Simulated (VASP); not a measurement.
A cell of NiSb (NiAs type) near equilibrium:

```
NiSb
1.0
    1.98564    -3.43924     0.00000
    1.98564     3.43924     0.00000
    0.00000     0.00000     5.16129
Ni Sb
2 2
Cartesian
  0.00000   0.00000   2.58064
  0.00000   0.00000   0.00000
  1.98564   1.14641   1.29032
  1.98564  -1.14641   3.87097
```

Calculation: PBE GGA, VASP's PBE PAW potentials (set 64) (plane waves; VASP).

| run | ΔE (meV/atom) | σxx | σyy | σzz | largest shear component, with its sign (GPa) | largest force (eV/Å) |
|---|---|---|---|---|---|---|
| as it is | 0.0 | 0.12 | 0.12 | 0.22 | 0.00 | 0.000 |
| after one change | 1.5 | 0.15 | 0.21 | 0.26 | -0.05 | 0.231 |
Stress is in GPa, positive when the cell is compressed.

Problem. Which change was made?
A) isotropic strain of +0.5 %
B) isotropic strain of +4.0 %
C) isotropic strain of -1.0 %
D) atom 2 (Ni) moved by 0.050 Å along y

Solution. D, atom 2 (Ni) moved by 0.050 Å along y

The compound is NiSb in the NiAs type structure. The run is not spin-polarised, so no magnetic state was tried.
